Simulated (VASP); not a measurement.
Input:

Space group P6₃mc (No. 186); a = b = 3.5381 Å, c = 5.7119 Å, α = β = 90.00°, γ = 120.00°

```
atom  site  symmetry       x       y       z
----  ----  --------  ------  ------  ------
In      2b       3m.  0.6667  0.3333  0.4999
N       2b       3m.  0.3333  0.6667  0.3791
```

Calculation: PBEsol GGA, VASP's PBE PAW potentials (set 64) (plane waves; VASP). Numerical set-up: 600 eV cut-off, 10×10×6 Γ-centred mesh, first-order Methfessel-Paxton smearing of 0.10 eV, potentials In_d N.

Each relaxation starts from this cell; other phases were not tried.

Problem. The cell is relaxed at 5 GPa. What happens?

Solution. The volume per atom goes from 15.48 to 14.97 Å³ (-3.3 %), and the cell becomes a = b = 3.4991 Å, c = 5.6488 Å, α = β = 90.00°, γ = 120.00°, space group P6_3mc.

Problem. The cell is relaxed at 15 GPa. What happens?

Solution. The volume per atom goes from 15.48 to 14.16 Å³ (-8.5 %), and the cell becomes a = 3.435 Å, b = 3.435 Å, c = 5.542 Å, α = 90.00°, β = 90.00°, γ = 120.00°, space group P6_3mc.

Failed runs are left out, and for metals the shear rows, which the mesh's noise covers.

The compound is InN in the wurtzite structure.
